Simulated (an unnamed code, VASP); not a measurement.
# Cross-check of PbO2 between VASP and the unnamed code, part 2 of 2

Aim: how closely do two programs agree when they are given the same cell, functional and k mesh? Of the first pair: The structure shown is the start of the unnamed-code relaxation below; VASP solves that cell, so the two are compared at the walk's first step.

VASP 6.6.1 and the unnamed code.

So far: The starting structure; the unnamed code: relaxation, PBEsol; VASP: single point, PBEsol, start cell, pair 1.

### Step 3. VASP: single point, PBEsol, start cell, pair 1 (continued)

Level of this step: PBEsol; plane waves and PAW (Pb_d, O) (VASP).

Numbers of over 12 decimals in the logs are rounded to 6 here.

OUTCAR, selected parts (step 3):

```text
ion  position               nearest neighbor table
   1  0.333  0.667  0.348-   2 2.20   3 2.20   3 2.26   2 2.26   2 2.31   3 2.32
   2  0.692  0.334  0.393-   1 2.20   1 2.26   1 2.31
   3  0.641  0.333  0.304-   1 2.20   1 2.26   1 2.32

  LATTYP: Found a hexagonal cell.
 ALAT       =     3.2233500000
 C/A-ratio  =     8.9037802286

 Subroutine GETGRP returns: Found  1 space group operations
 (whereof  1 operations were pure point group operations)

The static configuration has the point symmetry C_1 .

 Found    164 irreducible k-points:

   k-points           NKPTS =    164   k-points in BZ     NKDIM =    164   number of bands    NBANDS=     19

   dimension x,y,z NGX =    24 NGY =   24 NGZ =  216
   dimension x,y,z NGXF=    48 NGYF=   48 NGZF=  432

   ENCUT  =  520.0 eV  38.22 Ry    6.18 a.u.   5.99  5.99 53.36*2*pi/ulx,y,z

   NELECT =      26.0000    total number of electrons

 k-points in reciprocal lattice and weights: Automatic mesh
   0.00000000  0.00000000  0.00000000       0.003
   0.05555556  0.00000000  0.00000000       0.006
   0.00000000  0.05555556  0.00000000       0.006
  -0.05555556  0.05555556  0.00000000       0.006
   0.11111111  0.00000000  0.00000000       0.006
   0.00000000  0.11111111  0.00000000       0.006
  -0.11111111  0.11111111  0.00000000       0.006
   0.16666667  0.00000000  0.00000000       0.006
   0.00000000  0.16666667  0.00000000       0.006
[...]
-0.38888889 -0.27777778  0.00000000       0.006
   0.33333333  0.33333333  0.00000000       0.006

 dipolmoment           0.000000      0.000000      0.000003 electrons x Angstroem

 average (electrostatic) potential at core
       1-102.1291       2 -80.2269       3 -80.2270

 E-fermi :  -6.2632

 k-point     1 :       0.0000    0.0000    0.0000
  band No.  band energies     occupation
    ...
     10      -7.4049      2.00000
     11      -7.0512      2.00000
     12      -7.0455      2.00000
     13      -6.9531      2.00000
     14      -6.2414      0.75740
     15      -1.0223      0.00000
     16       1.7915      0.00000
     17       2.0237      0.00000
     18       2.1115      0.00000
     19       2.5970      0.00000

 k-point     2 :       0.0556    0.0000    0.0000
  band No.  band energies     occupation
    ...
      9      -7.5815      2.00000
     10      -7.4491      2.00000
     11      -7.1618      2.00000
     12      -7.0448      2.00000
     13      -6.9333      2.00000
     14      -6.0618     -0.06727
     15      -0.8772      0.00000
     16       1.8428      0.00000
     17       2.0819      0.00000
     18       2.1693      0.00000
    ...

 k-point     3 :       0.0000    0.0556    0.0000
  band No.  band energies     occupation
    ...
      9      -7.5725      2.00000
     10      -7.4630      2.00000
     11      -7.1516      2.00000
     12      -7.0539      2.00000
     13      -6.9320      2.00000
     14      -6.0591     -0.06621
     15      -0.8776      0.00000
     16       1.8426      0.00000
     17       2.0820      0.00000
     18       2.1693      0.00000
    ...

  Total        0.3023892      0.1268930      0.0284524      0.0050501      0.0000352      0.0004189
  in kB        1.8760715      0.7872646      0.1765230      0.0313318      0.0002181      0.0025992
  external PRESSURE =       0.9466197 kB  Pullay stress =       0.0000000 kB

  energy-cutoff  :      520.00
  volume of cell :      258.24
      direct lattice vectors                 reciprocal lattice vectors
     3.223350000  0.000000000  0.000000000     0.310236245  0.179114979  0.000000000
    -1.611675000  2.791503000  0.000000000     0.000000000  0.358229957  0.000000000
     0.000000000  0.000000000 28.700000000     0.000000000  0.000000000  0.034843206

 POSITION                                       TOTAL-FORCE (eV/Angst)
 -----------------------------------------------------------------------------------
     -0.00000      1.86100     10.00000         0.004086      0.070858     -0.000526
      1.69164      0.93280     11.27851        -0.001870     -0.035485      0.036581
      1.53171      0.92821      8.72149        -0.002217     -0.035373     -0.036055
 -----------------------------------------------------------------------------------
    total drift:                               -0.000032      0.000019      0.000135

  FREE ENERGIE OF THE ION-ELECTRON SYSTEM (eV)
  ---------------------------------------------------
  free  energy   TOTEN  =       -15.5817830112 eV

  energy  without entropy=      -15.5879669247  energy(sigma->0) =      -15.58384432

 vacuum level on the upper side and lower side of the slab         2.080         2.080

 total charge
# of ion       s       p       d       tot
------------------------------------------
    1        1.108   0.806   9.981  11.895
    2        1.597   3.267   0.000   4.864
    3        1.597   3.267   0.000   4.864
--------------------------------------------------
tot          4.302   7.340   9.981  21.624

[... 3 further parts left out ...]
```

The gap is under twice the smearing width, so the edge states are partly filled and the run can't tell a small gap from a semimetal. Methfessel-Paxton smearing is not meant for a cell with a gap.

### Step 4. Comparison

Known differences besides the potentials themselves: the unnamed code cuts the interaction across the vacuum, VASP repeats the sheet with a dipole correction (LDIPOL); the cutoff is 420 eV in the unnamed code and 520 eV in VASP; the unnamed code makes its cores anew for this functional, VASP keeps those of its PBE data sets. Total energies have different zeros and are not compared.

Forces (eV/Å; atoms numbered as in POSCAR):

```
atom        unnamed x, y, z            VASP x, y, z
 Pb1   0.004, 0.070, -0.001    0.004, 0.071, -0.001
  O2  0.006, -0.035, -0.007   -0.002, -0.035, 0.037
  O3  -0.010, -0.035, 0.008  -0.002, -0.035, -0.036
```

The forces differ by 21 meV/Å r.m.s., which is 62.1 % of the r.m.s. force of 0.034 eV/Å (both taken over all components). Where the cell holds vacuum, a pressure given here is an average over it and none of the material.

### Step 5. The unnamed code: relaxation, PBEsol

This run makes the geometry at which the two programs are then compared.

The structure compared here is the end of the unnamed-code relaxation.

This is the run of step 2 again, met here at its other cell.

### Step 6. VASP: single point, PBEsol, relaxed cell, pair 2

The same cell, functional, mesh and smearing now go to VASP, with its own data sets.

File INCAR:

```
SYSTEM = PbO2
PREC = Accurate
ENCUT = 520
EDIFF = 1E-06
NELM = 120
ISMEAR = 1
SIGMA = 0.15
LREAL = .FALSE.
ALGO = Normal
GGA = PS
NBANDS = 19
LORBIT = 11
LWAVE = .FALSE.
LCHARG = .FALSE.
ISIF = 2
LDIPOL = .TRUE.
IDIPOL = 3
DIPOL = 0.5 0.5 0.348
LVHAR = .TRUE.
LASPH = .TRUE.
GGA_COMPAT = .FALSE.
EFERMI = MIDGAP
NELMDL = -8
KPAR = 2
```

File POSCAR:

```
PbO2
1.0
    3.3676563477     -0.0000048657      0.0000000000
   -1.6838323877      2.9164916046      0.0000000000
    0.0000000000      0.0000000000     28.7000000000
Pb O
1 2
Direct
    0.5555548226      0.7777776477      0.3484319713
    0.8888907043      0.4444454719      0.3851375107
    0.2222211397      0.1111102138      0.3117266852
```

File KPOINTS:

```
Automatic mesh
0
Gamma
18 18 1
0 0 0
```

Potentials, in the order of the species: Pb_d and O (PBE family, release 64).

Command:

```bash
> mpirun -np 2 vasp_std
```

The program printed:

```text
[banner, memory and clock lines left out]
running    2 mpi-ranks, on    1 nodes
[...]
[... a notice as in an earlier step ...]

 LDA part: xc-table for (Slater+PW92), standard interpolation
 POSCAR, INCAR and KPOINTS ok, starting setup
[...]
entering main loop
       N       E                     dE             d eps       ncg     rms          rms(c)
DAV:   1     0.275056929520E+03    0.27506E+03   -0.10549E+04  1510   0.104E+03
DAV:   2     0.207983234246E+02   -0.25426E+03   -0.24475E+03  1946   0.290E+02
DAV:   3    -0.178004801383E+02   -0.38599E+02   -0.38014E+02  1765   0.133E+02
DAV:   4    -0.190802918628E+02   -0.12798E+01   -0.12789E+01  1882   0.347E+01
[...]
DAV:  22    -0.166790868564E+02   -0.23767E-05   -0.68795E-08  1706   0.306E-03    0.193E-04
DAV:  23    -0.166790886438E+02   -0.17875E-05   -0.39197E-08  1493   0.126E-03    0.397E-04
DAV:  24    -0.166790891186E+02   -0.47477E-06   -0.89176E-09  1587   0.937E-04
   1 F= -.16679089E+02 E0= -.16679180E+02  d E =0.273010E-03
```

Parts of OUTCAR (step 6):

```text
  Total        0.1098014      0.1098024      0.0099593     -0.0000003      0.0000000     -0.0000000
  in kB        0.6240918      0.6240974      0.0566071     -0.0000018      0.0000000     -0.0000000
  external PRESSURE =       0.4349321 kB  Pullay stress =       0.0000000 kB

 POSITION                                       TOTAL-FORCE (eV/Angst)
 -----------------------------------------------------------------------------------
      0.56127      2.26838     10.00000         0.000000     -0.000000      0.000000
      2.24511      1.29622     11.05345         0.000000      0.000000      0.035686
      0.56127      0.32405      8.94656        -0.000000      0.000000     -0.035686
 -----------------------------------------------------------------------------------
    total drift:                               -0.007602     -0.001328     -0.012914

  FREE ENERGIE OF THE ION-ELECTRON SYSTEM (eV)
  ---------------------------------------------------
  free  energy   TOTEN  =       -16.6790891186 eV

  energy  without entropy=      -16.6793621284  energy(sigma->0) =      -16.67918012

[... 3 further parts left out ...]
[key lines of the parts left out:]
E-fermi :  -5.0022
```

The run ends at a pressure of 0.04 GPa, with forces up to 0.036 eV/Å.

### Step 7. Comparison

Compared:

```
              quantity  unnamed  VASP  difference
gap on the k mesh (eV)   1.430  1.409      +0.021
```

The largest component of a force difference here is 36 meV/Å. A gap on the mesh is an upper bound, since the band edges may lie between its points; neither run holds spin-orbit coupling, which can move the band edges of a compound of Pb. Where the cell holds vacuum, a pressure given here is an average over it and none of the material.

### Step 8. Results

```json
{"r.m.s. force difference (single point, PBEsol, start cell, pair 1)": "21 meV/Å", "r.m.s. force difference (single point, PBEsol, relaxed cell, pair 2)": "17 meV/Å"}
```

What this shows: The r.m.s. force difference is 21 meV/Å (single point, PBEsol, start cell, pair 1), beyond the 12 meV/Å picked in this series as the mark of a large difference. What causes the difference of the single point, PBEsol, start cell, pair 1 pair stays open here. What causes the difference of the single point, PBEsol, relaxed cell, pair 2 pair stays open here. How closely two codes agree says nothing of how well the functional describes the real material.

[Lines on the potential files, build, host, timing and source positions are cut from VASP's logs without a mark.]

[Logs are printed without paths, hosts, clocks, repeated set-up lines and the standing remarks that a program may print on its own settings, such as how far it seeks lower states.]

[Hosts, paths, dates, database ids (printed as entryN), source tags and the programs' standing remarks are cut or masked in the printed files.]

[VASP runs that did not converge can be left out without a line of their own.]
